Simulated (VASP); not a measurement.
# EuMo (Pm-3m) in VASP: a series of runs

Runs on EuMo. Level: r2SCAN. Tasks: single point.

All numbers are computed with VASP 6.6.1; they aren't measurements. Logs are shortened: lines on timing, memory, paths and dates and some standing lists are left out, and cuts for length are marked.

### Step 1. The structure

It takes space group Pm-3m (No. 221, cubic). Conventional cell: a = 3.531 Å, b = 3.531 Å, c = 3.531 Å, α = 90.00°, β = 90.00°, γ = 90.00°. Around Eu (site symmetry m-3m) lie 8 Mo at 3.06 Å. Around Mo (site symmetry m-3m) lie 8 Eu at 3.06 Å.

The cell was built by a generator and needn't be a form met in nature.

### Step 2. Single point, r2SCAN, collinear spin, antiferromagnetic start

INCAR

```
PREC = Accurate
ENCUT = 520
EDIFF = 1E-6
ISMEAR = -1
SIGMA = 0.05
LREAL = F
LASPH = T
NELM = 150
ALGO = Normal
ISIF = 2
LWAVE = F
LCHARG = F
ISPIN = 2
MAGMOM = 8.5 -2.5
LORBIT = 11
LMAXMIX = 6
METAGGA = R2SCAN
LMIXTAU = T
NBANDS = 26
```

KPOINTS

```
regular mesh
0
Gamma
  6 6 6
```

POSCAR

```
EuMo
1.0
    3.5314500000      0.0000000000      0.0000000000
    0.0000000000      3.5314500000      0.0000000000
    0.0000000000      0.0000000000      3.5314500000
Eu Mo
1 1
Direct
    0.5000000000      0.5000000000      0.5000000000
    0.0000000000      0.0000000000      0.0000000000
```

Potentials or basis: VASP PAW PBE potentials, release 64 (Eu, Mo_sv).

Launch:

```console
cat potpaw_PBE.64/Eu/POTCAR potpaw_PBE.64/Mo_sv/POTCAR > POTCAR
mpirun -np 1 vasp_std > vasp.out
```

OUTCAR:

```text
PREC = Accurate
   ENCUT = 520
   EDIFF = 1E-6
   ISMEAR = -1
   LREAL = F
   LASPH = T
   NELM = 150
   ISIF = 2
   ISPIN = 2
   LORBIT = 11
   METAGGA = R2SCAN

 ion  position               nearest neighbor table
   1  0.500  0.500  0.500-   2 3.06   2 3.06   2 3.06   2 3.06   2 3.06   2 3.06   2 3.06   2 3.06

   2  0.000  0.000  0.000-   1 3.06   1 3.06   1 3.06   1 3.06   1 3.06   1 3.06   1 3.06   1 3.06

  LATTYP: Found a simple cubic cell.
 ALAT       =     3.5314500000

  Lattice vectors:

 A1 = (   3.5314500000,   0.0000000000,   0.0000000000)
 A2 = (   0.0000000000,   3.5314500000,   0.0000000000)
 A3 = (   0.0000000000,   0.0000000000,   3.5314500000)

Analysis of symmetry for initial positions (statically):
=====================================================================
 Subroutine PRICEL returns:
 Original cell was already a primitive cell.

 Routine SETGRP: Setting up the symmetry group for a
 simple cubic supercell.

 Subroutine GETGRP returns: Found 48 space group operations
 (whereof 48 operations were pure point group operations)
 out of a pool of 48 trial point group operations.

The static configuration has the point symmetry O_h .

Analysis of symmetry for dynamics (positions and initial velocities):
=====================================================================
 Subroutine PRICEL returns:
 Original cell was already a primitive cell.

 Routine SETGRP: Setting up the symmetry group for a
 simple cubic supercell.

 Subroutine GETGRP returns: Found 48 space group operations
 (whereof 48 operations were pure point group operations)
 out of a pool of 48 trial point group operations.

The dynamic configuration has the point symmetry O_h .

Analysis of structural, dynamic, and magnetic symmetry:
=====================================================================
 Subroutine PRICEL returns:
 Original cell was already a primitive cell.

 Routine SETGRP: Setting up the symmetry group for a
 simple cubic supercell.

 Subroutine GETGRP returns: Found 48 space group operations
 (whereof 48 operations were pure point group operations)
 out of a pool of 48 trial point group operations.

The overall configuration has the point symmetry O_h .

 Subroutine INISYM returns: Found 48 space group operations
 (whereof 48 operations are pure point group operations),
 and found     1 'primitive' translations

----------------------------------------------------------------------------------------

                                     Primitive cell

  volume of cell :      44.0412

  direct lattice vectors                    reciprocal lattice vectors
     3.531450000  0.000000000  0.000000000     0.283169803  0.000000000  0.000000000
     0.000000000  3.531450000  0.000000000     0.000000000  0.283169803  0.000000000
     0.000000000  0.000000000  3.531450000     0.000000000  0.000000000  0.283169803

  length of vectors
     3.531450000  3.531450000  3.531450000     0.283169803  0.283169803  0.283169803

  position of ions in fractional coordinates (direct lattice)
     0.500000000  0.500000000  0.500000000
     0.000000000  0.000000000  0.000000000

  ion indices of the primitive-cell ions
   primitive index   ion index
                 1           1
                 2           2

----------------------------------------------------------------------------------------

 KPOINTS: regular mesh

Automatic generation of k-mesh.
 Grid dimensions read from file:
 generate k-points for:    6    6    6

 Generating k-lattice:

  Cartesian coordinates                     Fractional coordinates (reciprocal lattice)
     0.047194967  0.000000000  0.000000000     0.166666667  0.000000000  0.000000000
     0.000000000  0.047194967  0.000000000     0.000000000  0.166666667  0.000000000
     0.000000000  0.000000000  0.047194967     0.000000000  0.000000000  0.166666667

  Length of vectors
     0.047194967  0.047194967  0.047194967

  Shift w.r.t. Gamma in fractional coordinates (k-lattice)
     0.000000000  0.000000000  0.000000000

 Subroutine IBZKPT returns following result:
 ===========================================

 Found     20 irreducible k-points:

 Following reciprocal coordinates:
            Coordinates               Weight
  0.000000  0.000000  0.000000      1.000000
  0.166667  0.000000  0.000000      6.000000
  0.333333  0.000000  0.000000      6.000000
  0.500000  0.000000  0.000000      3.000000
  0.166667  0.166667  0.000000     12.000000
  0.333333  0.166667  0.000000     24.000000
[... 12 lines left out ...]
  0.500000  0.500000  0.333333      6.000000
  0.500000  0.500000  0.500000      1.000000
   k-points           NKPTS =     20   k-points in BZ     NKDIM =     20   number of bands    NBANDS=     26
   number of dos      NEDOS =    301   number of ions     NIONS =      2
   total plane-waves  NPLWV =  21952
   dimension x,y,z NGX =    28 NGY =   28 NGZ =   28
   dimension x,y,z NGXF=    56 NGYF=   56 NGZF=   56
[... 22 lines left out ...]
   TEBEG  =    0.0;   TEEND  =   0.0 temperature during run
   PSTRESS=    0.0 pullay stress
   NELECT =      31.0000    total number of electrons
   NUPDOWN=      -1.0000    fix difference up-down
   EMIN   =  10.00;   EMAX   =-10.00  energy-range for DOS
   EFERMI =   0.00;   METHOD = LEGACY
   ISMEAR =    -1;   SIGMA  =   0.05  broadening in eV -4-tet -1-fermi 0-gaus
   EFERMI_NEDOS =   21; number of points for ismear=-14 and -15
   IALGO  =     38    algorithm
   IMIX   =      4    mixing-type and parameters
     AMIX     =   0.40;   BMIX     =  1.00
     AMIX_MAG =   1.60;   BMIX_MAG =  1.00
  volume/ion in A,a.u.               =      22.02       148.60
  Fermi-wavevector in a.u.,A,eV,Ry     =   1.456271  2.751954 28.854236  2.120727
  Thomas-Fermi vector in A             =   2.573209
   LORBIT       =     11    0 simple, 1 ext, 2 COOP (PROOUT), +10 PAW based schemes
   METAGGA = R2SCAN    functional components
   LHFCALC =     F    Hartree Fock is set to
   AEXX    =    0.0000 exact exchange contribution
   IVDW    =     0    specifies the selected vdW correction
   LEPSILON=     F    determine dielectric tensor
   LRPA    =     F    only Hartree local field effects (RPA)
 spin polarized calculation
  energy-cutoff  :      520.00
  volume of cell :       44.04
 maximum number of plane-waves:      1213
 NGX is ok and might be reduce to    28
   NGX = 13   NGY = 13   NGZ = 13

 number of electron      31.0000005 magnetization       4.1025653

 Free energy of the ion-electron system (eV)
  ---------------------------------------------------
  ext. energy  EPLUGINS =         0.00000000
  ---------------------------------------------------
  free energy    TOTEN  =       -63.69440625 eV

  energy without entropy =      -63.67574082  energy(sigma->0) =      -63.68507354

 E-fermi :   6.2822     XC(G=0): -12.4553

 val. band max:        6.2665607400   @ k =   0.5000   0.5000   0.3333
 cond. band min:       6.3010936102   @ k =   0.5000   0.3333   0.0000
 fundamental gap:      0.0345328702
 Fermi energy:         6.2821918032

 spin component 1

 k-point     1 :       0.0000    0.0000    0.0000
  band No.  band energies     occupation
      1     -54.7944      1.00000
      2     -36.0725      1.00000
      3     -28.0444      1.00000
      4     -28.0444      1.00000
      5     -28.0444      1.00000
      6     -13.8984      1.00000
[... 18 lines left out ...]
     25      14.1850      0.00000
     26      14.1850      0.00000
[... 527 lines left out ...]
      3     -28.1204      1.00000
      4     -28.1204      1.00000
      5     -28.1204      1.00000
      6     -14.4294      1.00000
[... 18 lines left out ...]
     25      14.5224      0.00000
     26      14.5224      0.00000
 Fermi energy:         6.2821918032

 spin component 2

 k-point     1 :       0.0000    0.0000    0.0000
  band No.  band energies     occupation
      1     -56.5848      1.00000
      2     -32.6427      1.00000
      3     -30.0924      1.00000
      4     -30.0924      1.00000
      5     -30.0924      1.00000
      6     -11.4877      1.00000
[... 18 lines left out ...]
     25      14.9681      0.00000
     26      14.9682      0.00000
[... 528 lines left out ...]
      4     -30.1592      1.00000
      5     -30.1592      1.00000
      6     -12.1306      1.00000
[... 18 lines left out ...]
     25      16.1962      0.00000
     26      16.1962      0.00000

------------------------ aborting loop because EDIFF is reached ----------------------------------------

  FORCE on cell =-STRESS in cart. coord.  units (eV):
  Direction    XX          YY          ZZ          XY          YZ          ZX
  --------------------------------------------------------------------------------------
  -------------------------------------------------------------------------------------
  Total        1.6521665      1.6521665      1.6521665      0.0000000      0.0000000     -0.0000000
  in kB       60.1042556     60.1042556     60.1042556      0.0000000      0.0000000     -0.0000000
  external PRESSURE =      60.1042556 kB  Pullay stress =       0.0000000 kB

 VOLUME and BASIS-vectors are now :
 -----------------------------------------------------------------------------
  energy-cutoff  :      520.00
  volume of cell :       44.04
      direct lattice vectors                 reciprocal lattice vectors
     3.531450000  0.000000000  0.000000000     0.283169803  0.000000000  0.000000000
     0.000000000  3.531450000  0.000000000     0.000000000  0.283169803  0.000000000
     0.000000000  0.000000000  3.531450000     0.000000000  0.000000000  0.283169803

 POSITION                                       TOTAL-FORCE (eV/Angst)
 -----------------------------------------------------------------------------------
      1.76572      1.76572      1.76572         0.000000      0.000000      0.000000
      0.00000      0.00000      0.00000         0.000000      0.000000      0.000000
 -----------------------------------------------------------------------------------
    total drift:                                0.000000      0.000000      0.000000

  FREE ENERGIE OF THE ION-ELECTRON SYSTEM (eV)
  ---------------------------------------------------
  free  energy   TOTEN  =       -63.6944062547 eV

  energy  without entropy=      -63.6757408177  energy(sigma->0) =      -63.68507354

 total charge

# of ion       s       p       d       f       tot
--------------------------------------------------
    1        2.107   5.736   0.627   6.440  14.910
    2        2.355   6.049   3.976   0.000  12.379
--------------------------------------------------
tot          4.462  11.784   4.603   6.440  27.289

 magnetization (x)

# of ion       s       p       d       f       tot
--------------------------------------------------
    1        0.005  -0.207   0.102   6.361   6.261
    2       -0.056  -0.004  -2.215   0.000  -2.275
--------------------------------------------------
tot         -0.051  -0.211  -2.113   6.361   3.986
```

It took 4.5 min on 1 thread of Intel Xeon Platinum 8259CL at 2.50GHz (Skylake/Cascade Lake), shared host; peak memory 0.22 GiB.

Results:

```yaml
Free_energy: -63.6944 eV
Pressure: 6.0 GPa
Band_gap_on_the_k_mesh: none (metal or under the smearing width)
Net_moment: 4.10 μB per cell
Site_moments: Eu +6.26; Mo -2.27 μB
Valence_electrons_inside_the_program's_atomic_spheres: Eu 14.91; Mo 12.38
```

Levels at points of the mesh, in eV from the Fermi level:
Spin up:
| k point | band 15 | band 16 | band 17 | band 18 | band 19 | band 20 | band 21 | band 22 |
| --- | --- | --- | --- | --- | --- | --- | --- | --- |
| (0.00, 0.00, 0.00) | -0.64 | -0.50 | -0.50 | -0.50 | 1.73 | 1.73 | 1.73 | 4.27 |
| (0.50, 0.00, 0.00) | -0.76 | -0.40 | -0.40 | 0.39 | 0.74 | 1.98 | 1.98 | 2.83 |
| (0.50, 0.50, 0.00) | -0.51 | -0.51 | -0.33 | -0.10 | -0.10 | 2.98 | 3.09 | 3.09 |
| (0.50, 0.50, 0.50) | -0.36 | -0.30 | -0.30 | -0.30 | 0.63 | 0.63 | 0.63 | 3.07 |
Spin down:
```csv
k point,band 10,band 11,band 12,band 13,band 14,band 15,band 16,band 17,band 18,band 19
"(0.00, 0.00, 0.00)",-3.11,-3.11,-0.69,-0.69,-0.69,4.73,4.73,5.30,5.30,5.30
"(0.50, 0.00, 0.00)",-1.84,-1.17,-0.89,-0.89,-0.39,1.95,2.14,3.74,3.74,5.61
"(0.50, 0.50, 0.00)",-3.09,-1.94,-1.94,1.34,2.01,3.01,3.01,5.30,5.37,5.37
"(0.50, 0.50, 0.50)",-1.34,-1.34,-0.06,-0.06,-0.06,1.42,1.42,3.93,5.57,5.57
```

Caveat: the PAW data sets were made with another functional, which shifts forces and pressure a little; spin-orbit coupling is left out, which moves the levels of the heavy elements; without U or exact exchange the f levels are misplaced, which can close gaps and shift moments and volumes.

### Step 3. Single point, r2SCAN

Changes to INCAR since step 2:

```diff
@@ -12,8 +12,4 @@
 LCHARG = F
-ISPIN = 2
-MAGMOM = 8.5 -2.5
-LORBIT = 11
-LMAXMIX = 6
 METAGGA = R2SCAN
 LMIXTAU = T
-NBANDS = 26
+NBANDS = 22
```

KPOINTS is that of step 2.

POSCAR is that of step 2.

Potentials or basis: VASP PAW PBE potentials, release 64 (Eu, Mo_sv).

Launch:

```console
cat potpaw_PBE.64/Eu/POTCAR potpaw_PBE.64/Mo_sv/POTCAR > POTCAR
mpirun -np 1 vasp_std > vasp.out
```

Run time: 3.6 min. Hardware: 1 thread of Intel Xeon Platinum 8259CL at 2.50GHz (Skylake/Cascade Lake), shared host; peak memory 0.19 GiB.

The run converged. Its results:

| Property | Result |
| --- | --- |
| Free energy | -56.3421 eV |
| Pressure | -8.1 GPa |
| Band gap on the k mesh | none (metal or under the smearing width) |

Levels at points of the mesh, in eV from the Fermi level:
```
           k point  band 13  band 14  band 15  band 16  band 17  band 18
(0.00, 0.00, 0.00)    -0.10    -0.10    -0.10     0.43     0.43     0.43
(0.50, 0.00, 0.00)    -0.50    -0.50    -0.27     0.70     0.70     1.28
(0.50, 0.50, 0.00)    -0.78    -0.17    -0.17     0.02     1.09     1.09
(0.50, 0.50, 0.50)    -0.19    -0.19    -0.18    -0.11    -0.11    -0.11
```

Caveat: the PAW data sets were made with another functional, which shifts forces and pressure a little; without U or exact exchange the f levels are misplaced, which can close gaps and shift moments and volumes. Spin polarisation is off, so any magnetic state and its effect on volume and gap are missing.

### Step 4. Single point, r2SCAN, collinear spin, ferromagnetic start

Changes to INCAR since step 3:

```diff
@@ -12,4 +12,8 @@
 LCHARG = F
+ISPIN = 2
+MAGMOM = 7 1
+LORBIT = 11
+LMAXMIX = 6
 METAGGA = R2SCAN
 LMIXTAU = T
-NBANDS = 22
+NBANDS = 26
```

KPOINTS is that of step 3.

POSCAR is that of step 3.

Launch:

```console
cat potpaw_PBE.64/Eu/POTCAR potpaw_PBE.64/Mo_sv/POTCAR > POTCAR
mpirun -np 1 vasp_std > vasp.out
```

Wall time 5.1 min (1 thread of Intel Xeon Platinum 8259CL at 2.50GHz (Skylake/Cascade Lake), shared host); peak memory 0.22 GiB.

Results (log left out):

| Item | Value |
| --- | --- |
| Free energy | -63.5102 eV |
| Pressure | 5.1 GPa |
| Band gap on the k mesh | none (metal or under the smearing width) |
| Net moment | 8.94 μB per cell |
| Site moments | Eu +6.47; Mo +1.70 μB |
| Valence electrons inside the program's atomic spheres | Eu 14.93; Mo 12.33 |

Levels at points of the mesh, in eV from the Fermi level:
Spin up:
```csv
k point,band 18,band 19,band 20,band 21,band 22,band 23
"(0.00, 0.00, 0.00)",-0.52,-0.52,-0.52,-0.41,3.75,3.75
"(0.50, 0.00, 0.00)",-0.06,0.04,0.04,0.47,0.70,2.27
"(0.50, 0.50, 0.00)",-0.45,-0.39,1.37,1.81,2.59,2.59
"(0.50, 0.50, 0.50)",-0.54,-0.48,-0.48,-0.48,1.46,1.46
```
Spin down:
| k point | band 9 | band 10 | band 11 | band 12 | band 13 | band 14 |
| --- | --- | --- | --- | --- | --- | --- |
| (0.00, 0.00, 0.00) | -4.61 | -2.89 | -2.89 | 1.49 | 1.49 | 1.49 |
| (0.50, 0.00, 0.00) | -1.72 | -1.33 | -1.09 | 1.23 | 1.23 | 1.76 |
| (0.50, 0.50, 0.00) | -3.10 | -1.72 | -0.12 | -0.12 | 2.12 | 2.91 |
| (0.50, 0.50, 0.50) | 0.12 | 0.12 | 0.12 | 0.62 | 0.62 | 0.62 |

Caveat: the PAW data sets were made with another functional, which shifts forces and pressure a little; spin-orbit coupling is left out, which moves the levels of the heavy elements; without U or exact exchange the f levels are misplaced, which can close gaps and shift moments and volumes. The state reached can hang on the start; a lower one may exist.

### Step 5. Single point, r2SCAN, collinear spin, antiferromagnetic start

Changes to INCAR since step 4:

```diff
@@ -13,3 +13,3 @@
 ISPIN = 2
-MAGMOM = 7 1
+MAGMOM = 7 -1
 LORBIT = 11
```

KPOINTS is that of step 4.

POSCAR is that of step 4.

Launch:

```console
cat potpaw_PBE.64/Eu/POTCAR potpaw_PBE.64/Mo_sv/POTCAR > POTCAR
mpirun -np 1 vasp_std > vasp.out
```

Run time: 6.9 min. Hardware: 1 thread of Intel Xeon Platinum 8259CL at 2.50GHz (Skylake/Cascade Lake), shared host; peak memory 0.23 GiB.

Results (log left out):

```yaml
Free_energy: -63.6944 eV
Pressure: 6.1 GPa
Band_gap_on_the_k_mesh: none (metal or under the smearing width)
Net_moment: 4.10 μB per cell
Site_moments: Eu +6.26; Mo -2.27 μB
Valence_electrons_inside_the_program's_atomic_spheres: Eu 14.91; Mo 12.38
```

Levels at points of the mesh, in eV from the Fermi level:
Spin up:
```
           k point  band 16  band 17  band 18  band 19  band 20  band 21
(0.00, 0.00, 0.00)    -0.50    -0.50    -0.50     1.73     1.73     1.73
(0.50, 0.00, 0.00)    -0.40    -0.40     0.39     0.74     1.98     1.98
(0.50, 0.50, 0.00)    -0.51    -0.34    -0.10    -0.10     2.98     3.09
(0.50, 0.50, 0.50)    -0.30    -0.30    -0.30     0.63     0.63     0.63
```
Spin down:
```tsv
k point	band 11	band 12	band 13	band 14	band 15	band 16	band 17	band 18
(0.00, 0.00, 0.00)	-3.11	-0.69	-0.69	-0.69	4.73	4.73	5.30	5.30
(0.50, 0.00, 0.00)	-1.17	-0.88	-0.88	-0.39	1.95	2.14	3.74	3.74
(0.50, 0.50, 0.00)	-1.94	-1.94	1.34	2.01	3.01	3.01	5.30	5.37
(0.50, 0.50, 0.50)	-1.34	-0.06	-0.06	-0.06	1.42	1.42	3.93	5.56
```

Caveat: the PAW data sets were made with another functional, which shifts forces and pressure a little; spin-orbit coupling is left out, which moves the levels of the heavy elements; without U or exact exchange the f levels are misplaced, which can close gaps and shift moments and volumes. The state reached can hang on the start; a lower one may exist.

### Step 6. The reference run

An earlier run on the cell as given: functional PBE; potentials or basis VASP PAW PBE potentials, release 64 (Eu, Mo_sv); cutoff 520 eV; k mesh 8 × 8 × 8; occupations fermi-dirac, width 0.05 eV; collinear spin, ferromagnetic start; starting moments [7.0, 1.0] μB.

- Pressure: 0.1 GPa
- Band gap on the k mesh: none (metal or under the smearing width)
- Net moment: 5.40 μB per cell
- Site moments: Eu +6.29; Mo -1.06 μB
- Valence electrons inside the program's atomic spheres: Eu 14.85; Mo 12.37

### Step 7. Summary

| level | spin | k mesh | gap on the mesh (eV) | pressure (GPa) | moment (μB) |
| --- | --- | --- | --- | --- | --- |
| r2SCAN | collinear, antiferromagnetic start | 6 × 6 × 6 | none | 6.1 | 4.10 |
| r2SCAN | off | 6 × 6 × 6 | none | -8.1 | - |
| r2SCAN | collinear, ferromagnetic start | 6 × 6 × 6 | none | 5.1 | 8.94 |
| PBE | collinear, ferromagnetic start | 8 × 8 × 8 | none | 0.1 | 5.40 |

Alike in all rows: task single point; potentials or basis VASP PAW PBE potentials, release 64 (Eu, Mo_sv); cell as given; cutoff (eV) 520; smearing fermi-dirac 0.05 eV.

Every run on the cell as given and a fine mesh finds a metal. The pressure there spans -8.1 GPa (r2SCAN) to 6.1 GPa (r2SCAN); a positive pressure means that this level wants a larger cell, a negative one a smaller.

Caveats: without U or exact exchange the f levels are misplaced, which can close gaps and shift moments and volumes; the PAW data sets were made with another functional, which shifts forces and pressure a little (some runs); spin-orbit coupling is left out, which moves the levels of the heavy elements (some runs).

Absolute energies hang on the potentials; compare differences alone.
